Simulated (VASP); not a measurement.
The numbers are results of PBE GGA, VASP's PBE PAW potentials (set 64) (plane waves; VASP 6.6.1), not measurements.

The input files of a VASP run:

### KPOINTS
```
K-points
0
G
  1 1 1
0 0 0
```

**INCAR**
```
GGA = PE   # PBE
MDALGO = 2
ISYM = 0
IBRION = 0
ENCUT = 300   # plane-wave cut-off (eV)
LCHARG = .False.
RANDOM_SEED = 219883 0 0
ISIF = 2
NELMIN = 4
NSW = 50
PREC = Normal
NELM = 100
LWAVE = .False.
LREAL = Auto
TEEND = 500
EDIFF = 1E-5
SMASS = 0
SIGMA = 0.0431   # width (eV)
ALGO = Fast
POTIM = 1   # step
ISMEAR = -1   # Fermi-Dirac
TEBEG = 500
SYSTEM = AuZn
```

File POSCAR:
```
AuZn
1
    6.3000000000     0.0000000000     0.0000000000
    0.0000000000     6.3000000000     0.0000000000
    0.0000000000     0.0000000000     6.3000000000
Zn Au
8 8
Direct
  0.2500000000   0.2500000000   0.2500000000
  0.2500000000   0.2500000000   0.7500000000
  0.2500000000   0.7500000000   0.2500000000
  0.2500000000   0.7500000000   0.7500000000
  0.7500000000   0.2500000000   0.2500000000
  0.7500000000   0.2500000000   0.7500000000
  0.7500000000   0.7500000000   0.2500000000
  0.7500000000   0.7500000000   0.7500000000
  0.0000000000   0.0000000000   0.0000000000
  0.0000000000   0.0000000000   0.5000000000
  0.0000000000   0.5000000000   0.0000000000
  0.0000000000   0.5000000000   0.5000000000
  0.5000000000   0.0000000000   0.0000000000
  0.5000000000   0.0000000000   0.5000000000
  0.5000000000   0.5000000000   0.0000000000
  0.5000000000   0.5000000000   0.5000000000
```

POTCAR, in this order: Zn Au (PBE.64 set). Program: vasp_gam.

The run wrote:

### OSZICAR
```
...
       N       E                     dE             d eps       ncg     rms          rms(c)
DAV:   1    -0.326461096332E+02    0.22091E-01   -0.86961E-05   128   0.310E-01    0.685E-03
RMM:   2    -0.326461099720E+02   -0.33871E-06   -0.88768E-06   113   0.991E-03    0.311E-03
RMM:   3    -0.326461098012E+02    0.17076E-06   -0.57453E-07    98   0.364E-03    0.127E-03
RMM:   4    -0.326461097483E+02    0.52860E-07   -0.28828E-08     8   0.136E-03
     36 T=   524. E= -.32185966E+02 F= -.32646110E+02 E0= -.32534211E+02  EK= 0.10160E+01 SP= -.58E+00 SK= 0.21E-01
       N       E                     dE             d eps       ncg     rms          rms(c)
DAV:   1    -0.326243494882E+02    0.21760E-01   -0.84828E-05   110   0.307E-01    0.520E-03
RMM:   2    -0.326243493927E+02    0.95497E-07   -0.82901E-06   114   0.102E-02    0.326E-03
RMM:   3    -0.326243494295E+02   -0.36769E-07   -0.38384E-07    83   0.316E-03    0.209E-03
RMM:   4    -0.326243494399E+02   -0.10376E-07   -0.33184E-08    12   0.151E-03
     37 T=   530. E= -.32185956E+02 F= -.32624349E+02 E0= -.32512992E+02  EK= 0.10271E+01 SP= -.61E+00 SK= 0.19E-01
       N       E                     dE             d eps       ncg     rms          rms(c)
DAV:   1    -0.326030596860E+02    0.21290E-01   -0.83378E-05   110   0.306E-01    0.597E-03
RMM:   2    -0.326030600662E+02   -0.38015E-06   -0.90138E-06   114   0.949E-03    0.401E-03
RMM:   3    -0.326030599072E+02    0.15897E-06   -0.51189E-07    95   0.329E-03    0.197E-03
RMM:   4    -0.326030598540E+02    0.53267E-07   -0.15489E-08     9   0.138E-03
     38 T=   535. E= -.32185954E+02 F= -.32603060E+02 E0= -.32492294E+02  EK= 0.10374E+01 SP= -.64E+00 SK= 0.17E-01
       N       E                     dE             d eps       ncg     rms          rms(c)
DAV:   1    -0.325823344245E+02    0.20725E-01   -0.81549E-05   128   0.302E-01    0.717E-03
RMM:   2    -0.325823341325E+02    0.29197E-06   -0.91804E-06   113   0.104E-02    0.291E-03
RMM:   3    -0.325823341854E+02   -0.52914E-07   -0.34576E-07    75   0.286E-03    0.151E-03
RMM:   4    -0.325823342163E+02   -0.30839E-07   -0.60261E-08    14   0.157E-03
     39 T=   540. E= -.32185944E+02 F= -.32582334E+02 E0= -.32472209E+02  EK= 0.10468E+01 SP= -.67E+00 SK= 0.15E-01
       N       E                     dE             d eps       ncg     rms          rms(c)
DAV:   1    -0.325623609271E+02    0.19973E-01   -0.80502E-05   110   0.299E-01    0.608E-03
RMM:   2    -0.325623612107E+02   -0.28360E-06   -0.84933E-06   114   0.953E-03    0.326E-03
RMM:   3    -0.325623610536E+02    0.15708E-06   -0.51139E-07    96   0.346E-03    0.139E-03
RMM:   4    -0.325623610091E+02    0.44562E-07   -0.34754E-08    14   0.134E-03
     40 T=   544. E= -.32185944E+02 F= -.32562361E+02 E0= -.32452932E+02  EK= 0.10552E+01 SP= -.69E+00 SK= 0.13E-01
       N       E                     dE             d eps       ncg     rms          rms(c)
DAV:   1    -0.325433152247E+02    0.19046E-01   -0.79161E-05   110   0.296E-01    0.460E-03
RMM:   2    -0.325433149996E+02    0.22507E-06   -0.74668E-06   114   0.966E-03    0.309E-03
RMM:   3    -0.325433150353E+02   -0.35609E-07   -0.31567E-07    75   0.292E-03    0.195E-03
RMM:   4    -0.325433150526E+02   -0.17371E-07   -0.69468E-08    20   0.156E-03
     41 T=   548. E= -.32185953E+02 F= -.32543315E+02 E0= -.32434635E+02  EK= 0.10623E+01 SP= -.72E+00 SK= 0.11E-01
       N       E                     dE             d eps       ncg     rms          rms(c)
DAV:   1    -0.325252521707E+02    0.18063E-01   -0.78801E-05   128   0.292E-01    0.493E-03
RMM:   2    -0.325252523658E+02   -0.19513E-06   -0.79976E-06   113   0.878E-03    0.346E-03
RMM:   3    -0.325252522073E+02    0.15855E-06   -0.35136E-07    78   0.290E-03    0.190E-03
RMM:   4    -0.325252521537E+02    0.53507E-07   -0.57393E-08    18   0.142E-03
     42 T=   551. E= -.32185933E+02 F= -.32525252E+02 E0= -.32417382E+02  EK= 0.10681E+01 SP= -.74E+00 SK= 0.88E-02
       N       E                     dE             d eps       ncg     rms          rms(c)
DAV:   1    -0.325083118633E+02    0.16940E-01   -0.78204E-05   128   0.288E-01    0.587E-03
RMM:   2    -0.325083114431E+02    0.42022E-06   -0.81648E-06   113   0.959E-03    0.277E-03
RMM:   3    -0.325083114752E+02   -0.32189E-07   -0.25943E-07    62   0.266E-03    0.158E-03
RMM:   4    -0.325083114949E+02   -0.19678E-07   -0.72026E-08    16   0.168E-03
     43 T=   553. E= -.32185905E+02 F= -.32508311E+02 E0= -.32401308E+02  EK= 0.10724E+01 SP= -.76E+00 SK= 0.68E-02
       N       E                     dE             d eps       ncg     rms          rms(c)
DAV:   1    -0.324926450994E+02    0.15666E-01   -0.78207E-05   110   0.285E-01    0.550E-03
RMM:   2    -0.324926452301E+02   -0.13065E-06   -0.79874E-06   113   0.936E-03    0.319E-03
RMM:   3    -0.324926450917E+02    0.13835E-06   -0.46337E-07    92   0.320E-03    0.143E-03
RMM:   4    -0.324926450538E+02    0.37959E-07   -0.30036E-08    13   0.135E-03
     44 T=   555. E= -.32185873E+02 F= -.32492645E+02 E0= -.32386571E+02  EK= 0.10753E+01 SP= -.77E+00 SK= 0.50E-02
       N       E                     dE             d eps       ncg     rms          rms(c)
DAV:   1    -0.324784161970E+02    0.14229E-01   -0.78493E-05   128   0.280E-01    0.507E-03
RMM:   2    -0.324784157435E+02    0.45352E-06   -0.65037E-06   113   0.866E-03    0.267E-03
RMM:   3    -0.324784157870E+02   -0.43470E-07   -0.21337E-07    60   0.253E-03    0.175E-03
RMM:   4    -0.324784158102E+02   -0.23203E-07   -0.23878E-08     8   0.159E-03
     45 T=   555. E= -.32185874E+02 F= -.32478416E+02 E0= -.32373331E+02  EK= 0.10767E+01 SP= -.79E+00 SK= 0.34E-02
       N       E                     dE             d eps       ncg     rms          rms(c)
DAV:   1    -0.324656874869E+02    0.12728E-01   -0.79639E-05   128   0.276E-01    0.543E-03
RMM:   2    -0.324656876017E+02   -0.11483E-06   -0.79058E-06   113   0.890E-03    0.347E-03
RMM:   3    -0.324656874537E+02    0.14799E-06   -0.32724E-07    68   0.278E-03    0.170E-03
RMM:   4    -0.324656874084E+02    0.45366E-07   -0.39016E-08    13   0.160E-03
     46 T=   555. E= -.32185849E+02 F= -.32465687E+02 E0= -.32361658E+02  EK= 0.10767E+01 SP= -.80E+00 SK= 0.21E-02
       N       E                     dE             d eps       ncg     rms          rms(c)
DAV:   1    -0.324546206324E+02    0.11067E-01   -0.81112E-05   110   0.272E-01    0.619E-03
RMM:   2    -0.324546202447E+02    0.38768E-06   -0.86268E-06   111   0.959E-03    0.288E-03
RMM:   3    -0.324546202564E+02   -0.11667E-07   -0.22548E-07    44   0.250E-03    0.159E-03
RMM:   4    -0.324546202890E+02   -0.32640E-07   -0.10100E-07    20   0.195E-03
     47 T=   555. E= -.32185855E+02 F= -.32454620E+02 E0= -.32351706E+02  EK= 0.10754E+01 SP= -.81E+00 SK= 0.12E-02
       N       E                     dE             d eps       ncg     rms          rms(c)
DAV:   1    -0.324452932474E+02    0.93270E-02   -0.83413E-05   110   0.268E-01    0.451E-03
RMM:   2    -0.324452933672E+02   -0.11977E-06   -0.82927E-06   113   0.944E-03    0.314E-03
RMM:   3    -0.324452931979E+02    0.16931E-06   -0.32649E-07    77   0.283E-03    0.169E-03
RMM:   4    -0.324452931287E+02    0.69118E-07   -0.65139E-08    16   0.162E-03
     48 T=   553. E= -.32185837E+02 F= -.32445293E+02 E0= -.32343558E+02  EK= 0.10729E+01 SP= -.81E+00 SK= 0.49E-03
       N       E                     dE             d eps       ncg     rms          rms(c)
DAV:   1    -0.324378358768E+02    0.74573E-02   -0.86275E-05   128   0.266E-01    0.379E-03
RMM:   2    -0.324378357805E+02    0.96286E-07   -0.95118E-06   112   0.100E-02    0.398E-03
RMM:   3    -0.324378357733E+02    0.72432E-08   -0.27189E-07    58   0.257E-03    0.274E-03
RMM:   4    -0.324378357919E+02   -0.18641E-07   -0.10514E-07    22   0.179E-03
     49 T=   552. E= -.32185830E+02 F= -.32437836E+02 E0= -.32337339E+02  EK= 0.10694E+01 SP= -.82E+00 SK= 0.11E-03
       N       E                     dE             d eps       ncg     rms          rms(c)
DAV:   1    -0.324322752869E+02    0.55605E-02   -0.91133E-05   110   0.262E-01    0.542E-03
RMM:   2    -0.324322756427E+02   -0.35583E-06   -0.11338E-05   113   0.105E-02    0.404E-03
RMM:   3    -0.324322754273E+02    0.21544E-06   -0.39720E-07    75   0.280E-03    0.200E-03
RMM:   4    -0.324322753549E+02    0.72399E-07   -0.53818E-08    15   0.164E-03
     50 T=   549. E= -.32185823E+02 F= -.32432275E+02 E0= -.32333081E+02  EK= 0.10651E+01 SP= -.82E+00 SK= 0.16E-06
```

### OUTCAR
```
------------------------ aborting loop because EDIFF is reached ----------------------------------------
  FORCE on cell =-STRESS in cart. coord.  units (eV):
  Direction    XX          YY          ZZ          XY          YZ          ZX
  --------------------------------------------------------------------------------------
  Total        9.9600209      7.6281638      8.4613508     -1.0729616      4.5079221     -0.9296195
  in kB       63.8188806     48.8774955     54.2161448     -6.8750064     28.8845322     -5.9565415
  external PRESSURE =      55.6375070 kB  Pullay stress =       0.0000000 kB
  kinetic pressure (ideal gas correction) =      4.56 kB
  total pressure  =     60.20 kB
  Total+kin.    67.769      54.045      58.781      -7.460      27.101      -4.645
  volume of cell :      250.05
      direct lattice vectors                 reciprocal lattice vectors
     6.300000000  0.000000000  0.000000000     0.158730159  0.000000000  0.000000000
     0.000000000  6.300000000  0.000000000     0.000000000  0.158730159  0.000000000
     0.000000000  0.000000000  6.300000000     0.000000000  0.000000000  0.158730159
 POSITION                                       TOTAL-FORCE (eV/Angst)
 -----------------------------------------------------------------------------------
      1.51374      1.53712      1.60073         0.401394      0.404856     -0.360758
      1.47252      1.43048      4.62955         0.827829      1.208461      1.230127
      1.53206      4.57565      1.61662         0.300511      0.502980      0.001025
      1.63778      4.93307      4.79554        -0.337199     -1.262454     -0.388414
      4.59327      1.54280      1.72230         0.888686      0.100145     -1.226872
      4.83170      1.58354      4.68132        -1.060226     -0.204801      0.745093
      4.71374      4.86762      1.56738        -0.147363     -0.874368      0.255847
      4.69952      4.72628      4.70702         0.101527      0.223006     -0.070119
      0.11699      6.23037      0.14588        -0.123489     -0.632797      0.369195
      6.24740      0.16821      3.16479        -0.270962     -1.276162     -0.868633
      6.23525      3.18170      6.20517         0.117970      0.726670     -0.149033
      6.26310      3.07001      3.18052         0.361841      0.728206      0.101838
      3.27185      0.07686      6.27179         0.108368      0.404905     -0.311337
      3.08883      0.03841      3.18549        -0.244294     -1.237391      0.186157
      3.15657      3.03816      6.24743        -0.565455     -0.098203      0.290648
      3.18830      3.09742      3.05894        -0.346620      1.312360      0.184732
 -----------------------------------------------------------------------------------
    total drift:                                0.012520      0.025414     -0.010505
  FREE ENERGIE OF THE ION-ELECTRON SYSTEM (eV)
  ---------------------------------------------------
  free  energy   TOTEN  =       -32.4322753549 eV

  energy  without entropy=      -32.2338872809  energy(sigma->0) =      -32.33308132
  ENERGY OF THE ELECTRON-ION-THERMOSTAT SYSTEM (eV)
  ---------------------------------------------------
% ion-electron   TOTEN  =       -32.432275  see above
  kinetic energy EKIN   =         1.065108
  kin. lattice  EKIN_LAT=         0.000000  (temperature  549.33 K)
  nose potential ES     =        -0.818656
  nose kinetic   EPS    =         0.000000
  ---------------------------------------------------
  total energy   ETOTAL =       -32.185823 eV
```
(Selected blocks of OUTCAR.)

### CONTCAR
```
AuZn
   1.00000000000000
     6.2999999999999998    0.0000000000000000    0.0000000000000000
     0.0000000000000000    6.2999999999999998    0.0000000000000000
     0.0000000000000000    0.0000000000000000    6.2999999999999998
  Zn              Au
     8     8
Direct
     0.2402766072414367    0.2439866007522304    0.2540834783618267
     0.2337334253456139    0.2270609325340004    0.7348487674103771
     0.2431840170739560    0.7262929021220152    0.2566063856818580
     0.2599650098530981    0.7830271045341172    0.7611964552714727
     0.7290906203899532    0.2448884532906270    0.2733813996492673
     0.7669365149887574    0.2513561801968239    0.7430673988863843
     0.7482130175298978    0.7726388368070608    0.2487898442541085
     0.7459549157789993    0.7502031548772174    0.7471456649549187
     0.0185693124265651   -0.0110524903468805    0.0231559189071837
    -0.0083499466519518    0.0267006323615929    0.5023476413019730
    -0.0102783831191106    0.5050312773597826   -0.0150524022255731
    -0.0058573362629341    0.4873038628994855    0.5048450684803973
     0.5193416578724872    0.0122003469027639   -0.0044780718642911
     0.4902911154200945    0.0060966661532682    0.5056328272338295
     0.5010420873582186    0.4822468319380417   -0.0083447770192561
     0.5060794728967728    0.4916540823985353    0.4855464194741552
```

At this cut-off the stress carries a Pulay error, which pulls relaxed volumes low.

The cell is a supercell, built from AuZn (CsCl type). Its lattice is the typed one, not relaxed at this level. AuZn is a metal, and Γ alone is far too coarse a mesh for a cell of 16 atoms: the energies, forces and pressure here aren't converged with k-points. The 50 steps of 1 fs are also too few to equilibrate, so they give no thermal averages at 500 K.
